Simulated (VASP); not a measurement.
Consider the following.

```
CELL_PARAMETERS angstrom
      0.00000     1.89356     1.89356
      1.89356     0.00000     1.89356
      1.89356     1.89356     0.00000
ATOMIC_POSITIONS crystal
  Ru 0.00000 0.00000 0.00000
```

Calculation: r2SCAN meta-GGA, VASP's PBE PAW potentials (set 64) (plane waves; VASP). Numerical set-up: 400 eV cut-off, 18×18×18 Γ-centred mesh, tetrahedra with Blöchl corrections, potentials Ru_pv.

Problem. Estimate the energy per atom (σ→0), band gap (over mesh and band path) with the smallest direct gap where there is one.

Solution. 
The band gap (over mesh and band path) comes out as none (metal, semimetal or under 0.01 eV) and the energy per atom (σ→0) is -25.306 eV/atom.

The structure comes from a computed database's Ru entry (Fm-3m); how it stands against other phases isn't given here. It was relaxed first.
